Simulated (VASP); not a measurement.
```xyz
3
Lattice="0.0000 3.3052 3.2603 3.2591 0.0000 3.2603 3.2591 3.3052 0.0000" Properties=species:S:1:pos:R:3 pbc="T T T"
Na     1.6295     1.6526     1.6302
Na     4.8886     4.9579     4.8905
S      0.0739     0.0000     0.0000
```

The base run (VASP): PBE GGA, plane waves, VASP's PBE PAW potentials (set 64). Settings: 400 eV cut-off, 5×5×5 Γ-centred mesh, Gaussian smearing of 0.050 eV, potentials Na_pv S.

Two symmetry settings, ISYM and SYMPREC, are varied one at a time; ΔE counts from the base run. The base run took about 10 core-seconds. The timings are rough (shared machines, no repeats); factors under 2 mean little.

Pressures at a finite cut-off, here 400 eV, hold a Pulay part, which wasn't tested here. Their small differences between rows go with the number of electronic steps: they are leftover self-consistency error, not an effect of symmetry on the crystal.

```tsv
setting	cost over the base run	electronic steps	ΔE (meV/atom)	pressure (GPa)
base run	reference	13	0.0	0.11
ISYM = 1	within a factor of 2	13	0.0	0.11
SYMPREC = 1E-3	within a factor of 2	14	0.0	0.13
ISYM = 0	about 2 times	14	0.0	0.13
ISYM = -1	…	14	0.0	0.13
```

What belongs in the gaps?

- ISYM = -1, cost over the base run: about 4 times

Left out are runs that failed, have no time on record or changed the cell.

The compound is Na2S in the antifluorite structure. The cell was not relaxed at this level, it is distorted from the ideal structure.
